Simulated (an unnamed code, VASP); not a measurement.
# ZrS2: VASP beside the unnamed code

Aim: how closely do two programs agree when they are given the same cell, functional and k mesh? Of the first pair: The structure shown is the start of the unnamed-code relaxation below; VASP solves that cell, so the two are compared at the walk's first step.

Main program and level: unnamed code; plane waves, with VASP 6.6.1 beside it; PBEsol.

### Step 1. The starting structure

The cell holds 3 atoms: 1 Zr and 2 S. Its edges and angles: a = 3.652 Å, b = 3.652 Å, c = 34.300 Å, α = 90.0°, β = 90.0°, γ = 120.0°. Vacuum lies along c.

Coordinates:

```cif
data_structure
_symmetry_space_group_name_H-M 'P 1'
_symmetry_Int_Tables_number 1
_cell_length_a 3.6520
_cell_length_b 3.6520
_cell_length_c 34.3000
_cell_angle_alpha 90.000
_cell_angle_beta 90.000
_cell_angle_gamma 120.000
_cell_volume 396.18
loop_
_atom_site_label
_atom_site_type_symbol
_atom_site_fract_x
_atom_site_fract_y
_atom_site_fract_z
_atom_site_occupancy
Zr1 Zr 0.33333 0.66667 0.50000 1
S2 S 0.66667 0.33333 0.55198 1
S3 S 0.66667 0.33333 0.44802 1
```

### Step 2. The unnamed code: relaxation, PBEsol

The unnamed code runs on its PAW soft_1 files.

The two programs are compared at the cell with which this relaxation starts, whose forces are those of its first step.

Contents of input.yaml:

```yaml
crystal:
  lattice:
    - [3.65204375, 0.0, 0.0]
    - [-1.826021875, 3.1627626632, 0.0]
    - [0.0, 0.0, 34.3]
  atoms:
    - { symbol: Zr, position: [0.3333333333, 0.6666666667, 0.5] }
    - { symbol: S, position: [0.6666666667, 0.3333333333, 0.5519792274] }
    - { symbol: S, position: [0.6666666667, 0.3333333333, 0.4480207726] }
  periodic: [true, true, false]
kpoints:
  mp_grid: { grid: [6, 6, 1] }
hamiltonian:
  xc: pbesol
  pseudopotentials: { kind: paw, paw: { folder: soft_1 }, xc_functional: pbe }
scf:
  occupations: { method: fermi_dirac, width: 0.02 }
relax:
  f_tol: 0.01
  max_steps: 100
  cell: {}
```

Run with:

```
> dft run input.yaml --threads 4 --pin off --max-ram 17510MiB --backend cpu --events-out ev --progress --plain --runs-dir out
```

Numbers of over 12 decimals in the logs are rounded to 6 here.

What it wrote:

```text
Engine: dft, aarch64-unknown-linux-gnu
Pseudopotentials: kind: paw
Pseudopotential: Zr, paw, valence charge 12, recommended cutoff 420 eV (normal), soft_1/Zr.paw
Pseudopotential: S, paw, valence charge 6, recommended cutoff 420 eV (normal), soft_1/S.paw
Functional definition: PBEsol
  exchange = pbesol_x
  correlation = pbesol_c
Crystal: 3 atoms, lattice volume = 396.184 Å³
Basis set: ecut = 420 eV, 7627 PW (Γ), exchange–correlation on 50×50×480 points (8 copies of the dense FFT grid, shifted against one another)
Bands: 16, of which v1, the nominal top of the filled ones, is band 12 counted from 1 (11 counted from 0)
Symmetry: 12 space group operations
Space group: P-6m2 (ITA 187), of the structure as read, at distance tolerance 7.3e-5 Å
k-points: 7 of 36 (time reversal used)
Non-local potential: Zr, projectors of the file, l = 0: 3, l = 1: 2, l = 2: 2, l = 3: 1
Non-local potential: S, projectors of the file, l = 0: 2, l = 1: 2, l = 2: 1
PAW form: soft (Blöchl's): semilocal exchange-correlation on the pseudo side does not see the compensation charge
PAW frozen core: Zr, regenerated for the run's functional, and the local potential with it (the file was generated under x = pbe(κ = 0.804, μ = 0.219515), c = pbe(β = 0.066725))
PAW frozen core: S, regenerated for the run's functional, and the local potential with it (the file was generated under x = pbe(κ = 0.804, μ = 0.219515), c = pbe(β = 0.066725))
PAW one-centre angular grid: Zr, 590 points (default); XC on 64 Gauss nodes
PAW one-centre angular grid: S, 110 points (default); XC on 64 Gauss nodes
Initial density: superposition of atomic densities (neutral atoms: chi_scale 0, normalization atom)
Initial wavefunctions: pseudopotential atomic-orbital guess
Functional: x = pbesol(κ = 0.804, μ = 0.123457), c = pbesol(β = 0.046)
SCF iter   1: F=—  HF=-5902.653277 eV  |F-HF|=—  |Δ(HF+E_count)|=         —  Δρ=2.10e-2  dr2=3.86e0  ethr=3.10e-3  ⟨swp⟩=16.6  Hψ=1132  notcnv=0
preconditioner: auto → Resta (q_TF=auto, 1.710 Å⁻¹)  ε∞=1.9  [insulator: Δε(μ)=1.712 eV  Ē_g=7.768 eV  σ=0.020 eV  W_gap=1.00  n_scr=18 (ndim 8)  ℏωp=7.5 eV  f_vac=0.773  D(μ)=0.00/eV (n_scr^D=0)  ε∞_Penn≈1.9  vacuum switching on, ρ_ref=4.4e-3 e/Å³]
SCF iter   2: F=—  HF=-5902.288696 eV  |F-HF|=—  |Δ(HF+E_count)|=   3.65e-1  Δρ=1.76e-2  dr2=4.41e0  ethr=3.10e-3  ⟨swp⟩=6.0  Hψ=423  notcnv=0
SCF iter   3: F=—  HF=-5901.792192 eV  |F-HF|=—  |Δ(HF+E_count)|=   4.97e-1  Δρ=7.16e-3  dr2=3.46e-1  ethr=3.10e-3  ⟨swp⟩=4.6  Hψ=291  notcnv=0
SCF iter   4: F=—  HF=-5901.731928 eV  |F-HF|=—  |Δ(HF+E_count)|=   6.03e-2  Δρ=2.21e-3  dr2=1.50e-2  ethr=1.44e-3  ⟨swp⟩=2.7  Hψ=225  notcnv=0
SCF iter   5: F=—  HF=-5901.733477 eV  |F-HF|=—  |Δ(HF+E_count)|=   1.55e-3  Δρ=5.25e-4  dr2=1.08e-3  ethr=6.23e-5  ⟨swp⟩=3.3  Hψ=279  notcnv=0
SCF iter   6: F=—  HF=-5901.733670 eV  |F-HF|=—  |Δ(HF+E_count)|=   1.93e-4  Δρ=3.79e-4  dr2=1.05e-3  ethr=4.48e-6  ⟨swp⟩=3.1  Hψ=285  notcnv=0
SCF iter   7: F=—  HF=-5901.733431 eV  |F-HF|=—  |Δ(HF+E_count)|=   2.39e-4  Δρ=2.09e-4  dr2=3.02e-4  ethr=4.39e-6  ⟨swp⟩=2.3  Hψ=142  notcnv=0
SCF iter   8: F=—  HF=-5901.733360 eV  |F-HF|=—  |Δ(HF+E_count)|=   7.11e-5  Δρ=1.30e-5  dr2=1.04e-6  ethr=1.26e-6  ⟨swp⟩=3.3  Hψ=228  notcnv=0
SCF iter   9: F=—  HF=-5901.733392 eV  |F-HF|=—  |Δ(HF+E_count)|=   3.25e-5  Δρ=3.14e-6  dr2=6.23e-8  ethr=4.17e-10  ⟨swp⟩=6.3  Hψ=755  notcnv=0
SCF iter  10: F=-5901.733392 eV  HF=-5901.733392 eV  |F-HF|=8.15e-9  |Δ(HF+E_count)|=   3.19e-9  Δρ=1.37e-6  dr2=1.02e-8  ethr=2.60e-10  ⟨swp⟩=3.9  Hψ=492  notcnv=0
SCF 1 converged in 10 iterations: F = -5901.733392 eV  dr2 = 1.02e-8
  greatest PAW one-centre occupation: 0.995 electrons in one spin orbital (limit 2), on the Zr atom at site 0 (counted from 0), in its partial waves of l = 0
relax step   1: F+E_penalty+E_count = -5901.73339196 eV  Δ(F+E_penalty+E_count) = +0.000e0 eV  max|allowed force component| = 2.793e0 eV/Å  Δτ_max = 0.0000 Å  P = -6.464 N/m  Ω = 396.184 Å³  fix = [c, alpha, beta]  reactions: c -0.000 N/m  (10 SCF iters, dr2 threshold 1.00e-7 eV, accepted)
[...]
relax step   3: F+E_penalty+E_count = -5902.57926890 eV  Δ(F+E_penalty+E_count) = -9.238e-2 eV  max|allowed force component| = 3.591e-1 eV/Å  Δτ_max = 0.0444 Å  P = +0.078 N/m  Ω = 371.808 Å³  energy of the carried Pulay correction = +3.186e-4 eV  fix = [c, alpha, beta]  reactions: c +0.000 N/m  (7 SCF iters, dr2 threshold 3.00e-7 eV, accepted)
[...]
relax step   4: F+E_penalty+E_count = -5902.58854681 eV  Δ(F+E_penalty+E_count) = -9.278e-3 eV  max|allowed force component| = 1.675e-2 eV/Å  Δτ_max = 0.0274 Å  P = -0.041 N/m  Ω = 369.270 Å³  energy of the carried Pulay correction = +3.529e-4 eV  fix = [c, alpha, beta]  reactions: c -0.000 N/m  (6 SCF iters, dr2 threshold 3.00e-7 eV, accepted)
[...]
relax step   5: F+E_penalty+E_count = -5902.58856848 eV  Δ(F+E_penalty+E_count) = -2.167e-5 eV  max|allowed force component| = 1.014e-4 eV/Å  Δτ_max = 0.0009 Å  P = +0.003 N/m  Ω = 369.145 Å³  energy of the carried Pulay correction = +3.546e-4 eV  fix = [c, alpha, beta]  reactions: c +0.000 N/m  (4 SCF iters, dr2 threshold 1.75e-8 eV, accepted)
[...]
relax step   6: F+E_penalty+E_count = -5902.58821045 eV  Δ(F+E_penalty+E_count) = +3.580e-4 eV  max|allowed force component| = 3.877e-5 eV/Å  Δτ_max = 0.0000 Å  P = +0.003 N/m  Ω = 369.145 Å³  fix = [c, alpha, beta]  reactions: c +0.000 N/m  stress off target by 3.35e-3 N/m on what of the cell is left free  SCF on the basis re-selected at this cell (its energy is not comparable with the rows above)  (6 SCF iters)
basis re-selected at this cell: Δ(F+E_penalty+E_count) = +3.580e-4 eV, ΔP = +0.000 N/m vs the last step (what re-selecting the basis moved, of the pressure what is left beyond the Pulay correction that the steps carried, after the strain that the cell walked since its last selection, with what the two solves' SCF thresholds leave and, on support functions, any second-order correction that the steps lacked; it is no measure of the basis error at this ecutwfc). The dense FFT grid was sized anew with the basis: this SCF ran on 24×24×240 points, the steps before it on 25×25×240, so part of this shift can come from that change (see relax.cell in the input reference). [rest of the remark cut]
SCF converged after 6 iterations
Free energy (F): -5902.588210 eV
Harris-Foulkes:  -5902.588210 eV  (|F-HF|=9.09e-13)
Internal energy: -5902.588210 eV  (E = F + TS)
E sigma→0 (E₀):  -5902.588210 eV
Fermi energy:    -6.403862 eV
--- Per-component energies (eV) ---
  E_band       = -487.485912
  E_kinetic    = 527.470781
  E_local      = -35593.099311  (includes V_loc(G=0)·N_el)
  E_nonlocal   = 144.335504
  E_hartree    = 17448.065576
  E_xc         = -330.061415
  E_vxc        = -347.928093  (∫ρ·V_xc dr)
  E_paw        = -4094.058017  (= ΣΔE_a)
  E_vpaw       = -114.395713  (= ΣTr[D̂ρ^β])
  E_aug_tail   = -0.000024  (compensation charges beyond the density's cutoff)
  E_ewald      = 15994.469076
  E_core_change = 0.289620  (= ΣΔE_core)
  E_smearing   = -0.000000  (= −TS)
  E_closure    = 0.000000  (closes the sum)
  Σ components = -5902.588210   (vs F -5902.588210, Δ=0.00e0)
--- Forces (eV/Å), atoms counted from 1 ---
  atom   1  Zr     0.00000000    -0.00000000     0.00000000
  atom   2  S      0.00000000    -0.00000000     0.00003877
  atom   3  S      0.00000000    -0.00000000    -0.00003877
  max |Σ_I F_I| component: 3.52e-16 eV/Å
--- 2D stress c σ (N/m, compression-positive) ---
        0.003349      -0.000000       0.000000
       -0.000000       0.003349       0.000000
        0.000000       0.000000       0.000000
  P = ½ c Tr σ = 0.0033 N/m
--- Relaxed structure (5 steps of the walk, 5 accepted, 1 SCFs on fresh bases) ---
  F+E_penalty+E_count = -5902.58821045 eV   max|allowed force component| = 3.877e-5 eV/Å   (the final SCF, on the basis selected at the relaxed cell)
  cell:  # Å, volume = 369.1452 Å³
    - [3.525220, 0.0, 0]
    - [-1.762610, 3.052930, 0]
    - [0, 0, 34.3]
  atoms:
    - { symbol: Zr, position: [0.333333, 0.666667, 0.5] }
    - { symbol: S, position: [0.666667, 0.333333, 0.545684] }
    - { symbol: S, position: [0.666667, 0.333333, 0.454316] }
```

The job ended after 7.4 s (4 threads of Arm Neoverse V1, shared host; peak memory 0.55 GiB).

In the SCF lines HF is the Harris–Foulkes energy and dr2 the Hartree energy of the density residual, in eV; the loop may stop once dr2 is under the threshold and the program's other checks hold. Hψ counts applications of the Hamiltonian.

### Step 3. VASP: single point, PBEsol, start cell, pair 1

The same cell, functional, mesh and smearing now go to VASP, with its own data sets.

Lines of VASP's logs that name or quote its potential files are left out.

Contents of INCAR:

```
SYSTEM = ZrS2
PREC = Accurate
ENCUT = 400
EDIFF = 1E-06
NELM = 120
ISMEAR = -1
SIGMA = 0.02
LREAL = .FALSE.
ALGO = Normal
GGA = PS
NBANDS = 18
LASPH = .TRUE.
LORBIT = 11
LWAVE = .FALSE.
LCHARG = .FALSE.
ISIF = 2
LDIPOL = .TRUE.
IDIPOL = 3
DIPOL = 0.5 0.5 0.5
LVHAR = .TRUE.
GGA_COMPAT = .FALSE.
EFERMI = MIDGAP
NELMDL = -8
```

Contents of POSCAR:

```
ZrS2
1.0
    3.6520440000      0.0000000000      0.0000000000
   -1.8260220000      3.1627630000      0.0000000000
    0.0000000000      0.0000000000     34.3000000000
Zr S
1 2
Direct
    0.3333332279      0.6666664559      0.5000000000
    0.6666666140      0.3333332279      0.5519792128
    0.6666666140      0.3333332279      0.4480207872
```

Contents of KPOINTS:

```
Automatic mesh
0
Gamma
6 6 1
0 0 0
```

PAW data sets: Zr_sv and S (PBE family, release 64).

Run with:

```
> mpirun -np 1 vasp_std
```

What it wrote:

```text
[banner, memory and clock lines left out]
running    1 mpi-ranks, on    1 nodes
 distrk:  each k-point on    1 cores,    1 groups
 distr:  one band on    1 cores,    1 groups

 POSCAR found type information on POSCAR ZrS
 POSCAR found :  2 types and       3 ions
|                                                                             |
|               ----> ADVICE to this user running VASP <----                  |
|                                                                             |
|     You enforced a specific xc type in the INCAR file but a different       |
|     [... a line on the potential file left out ...]
|     I HOPE YOU KNOW WHAT YOU ARE DOING!                                     |
|                                                                             |

 LDA part: xc-table for (Slater+PW92), standard interpolation
 POSCAR, INCAR and KPOINTS ok, starting setup
 FFT: planning ... GRIDC
 FFT: planning ... GRID_SOFT
 FFT: planning ... GRID
 WAVECAR not read
 entering main loop
       N       E                     dE             d eps       ncg     rms          rms(c)
DAV:   1     0.141369691894E+03    0.14137E+03   -0.87711E+03   332   0.762E+02
DAV:   2    -0.370760672948E+01   -0.14508E+03   -0.14263E+03   356   0.189E+02
DAV:   3    -0.232535818316E+02   -0.19546E+02   -0.19495E+02   454   0.639E+01
DAV:   4    -0.237143629025E+02   -0.46078E+00   -0.45993E+00   376   0.908E+00
DAV:   5    -0.237267184658E+02   -0.12356E-01   -0.12341E-01   422   0.149E+00
DAV:   6    -0.237268880117E+02   -0.16955E-03   -0.16939E-03   368   0.159E-01
DAV:   7    -0.237268909552E+02   -0.29436E-05   -0.29434E-05   414   0.211E-02
DAV:   8    -0.237268910009E+02   -0.45675E-07   -0.45646E-07   326   0.255E-03    0.115E+01
DAV:   9    -0.213397273203E+02    0.23872E+01   -0.11277E+01   300   0.157E+01    0.631E+00
DAV:  10    -0.211752747815E+02    0.16445E+00   -0.14056E+00   288   0.581E+00    0.294E+00
DAV:  11    -0.211333839760E+02    0.41891E-01   -0.39785E-01   308   0.340E+00    0.878E-01
DAV:  12    -0.211260495146E+02    0.73345E-02   -0.38093E-02   298   0.121E+00    0.524E-01
DAV:  13    -0.211261392279E+02   -0.89713E-04   -0.32073E-03   344   0.429E-01    0.210E-01
DAV:  14    -0.211252741025E+02    0.86513E-03   -0.28534E-03   314   0.271E-01    0.721E-02
[...]
DAV:  19    -0.211252824244E+02   -0.52928E-04   -0.12854E-05   312   0.144E-02    0.347E-03
DAV:  20    -0.211253057453E+02   -0.23321E-04   -0.27483E-06   296   0.813E-03    0.215E-03
DAV:  21    -0.211253418045E+02   -0.36059E-04   -0.15822E-06   296   0.490E-03    0.813E-04
DAV:  22    -0.211253498894E+02   -0.80849E-05   -0.17036E-07   248   0.144E-03    0.106E-03
DAV:  23    -0.211253581792E+02   -0.82898E-05   -0.19196E-07   224   0.147E-03    0.461E-04
DAV:  24    -0.211253600590E+02   -0.18798E-05   -0.32685E-08   176   0.641E-04    0.157E-04
DAV:  25    -0.211253615040E+02   -0.14450E-05   -0.46139E-08   208   0.494E-04    0.127E-04
DAV:  26    -0.211253619614E+02   -0.45734E-06   -0.10081E-08   166   0.299E-04
   1 F= -.21125362E+02 E0= -.21125362E+02  d E =-.185819E-10
```

[end of part 1 of 2]

[Lines on the potential files, build, host, timing and source positions are cut from VASP's logs without a mark.]

[Logs are printed without paths, hosts, clocks, repeated set-up lines and the standing remarks that a program may print on its own settings, such as how far it seeks lower states.]

[Hosts, paths, dates, database ids (printed as entryN), source tags and the programs' standing remarks are cut or masked in the printed files.]

[VASP runs that did not converge can be left out without a line of their own.]
